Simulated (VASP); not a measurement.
```
AlB2
1.0
    1.49426    -2.58813     0.00000
    1.49426     2.58813     0.00000
    0.00000     0.00000     3.26395
Al B
1 2
Cartesian
  2.98851   0.00000   3.26395
  1.49426   0.86271   1.63197
  1.49426  -0.86271   1.63197
```

Computed with r2SCAN+rVV10, VASP's PBE PAW potentials (set 64) (plane waves; VASP). Run with 520 eV cut-off, 13×13×11 Γ-centred mesh, tetrahedra with Blöchl corrections, potentials Al B.

Problem. Estimate the energy per atom (σ→0), band gap (over mesh and band path) with the smallest direct gap where there is one.

Solution. 
- band gap (over mesh and band path) = none (metal, semimetal or under 0.01 eV)
- energy per atom (σ→0) = -7161 meV/atom

Only differences to runs with the same potentials and settings are physical.

The compound is AlB2 in the AlB2 type structure. It was relaxed first. The electron count is odd and the run is not spin-polarised, which forces a metal.
